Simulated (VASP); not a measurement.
**MoS2 (relaxed from the pyrite structure, space group Pa-3): computed properties**

Calculation: r2SCAN meta-GGA, VASP's PBE PAW potentials (set 64) (plane waves; VASP).

| Quantity | Value |
|---|---|
| space group | Pa-3 (205) |
| cell | a = b = c = 5.897 Å, α = β = γ = 90.00° |
| volume per atom | 17.09 Å³/atom |
| band gap (over mesh and band path) | none (metal, semimetal or under 0.01 eV) |
| density | 5.18 g/cm³ |

```xyz
12
Lattice="5.8971 0.0000 0.0000 0.0000 5.8971 0.0000 0.0000 0.0000 5.8971" Properties=species:S:1:pos:R:3 pbc="T T T"
Mo     0.0000     0.0000     0.0000
Mo     2.9485     2.9485     0.0000
Mo     0.0000     2.9485     2.9485
Mo     2.9485     0.0000     2.9485
S      2.1289     2.1289     2.1289
S      5.0775     0.8196     3.7681
S      3.7681     5.0775     0.8196
S      0.8196     3.7681     5.0775
S      3.7681     3.7681     3.7681
S      0.8196     5.0775     2.1289
S      2.1289     0.8196     5.0775
S      5.0775     2.1289     0.8196
```

The structure was generated: MoS2 was put into the pyrite type (Pa-3), which need not be its known phase. It was relaxed first. Symmetry was kept, so distortions that lower it aren't found. No magnetic moments were set, so a magnetic state, which could change the cell and the gap, isn't ruled out.
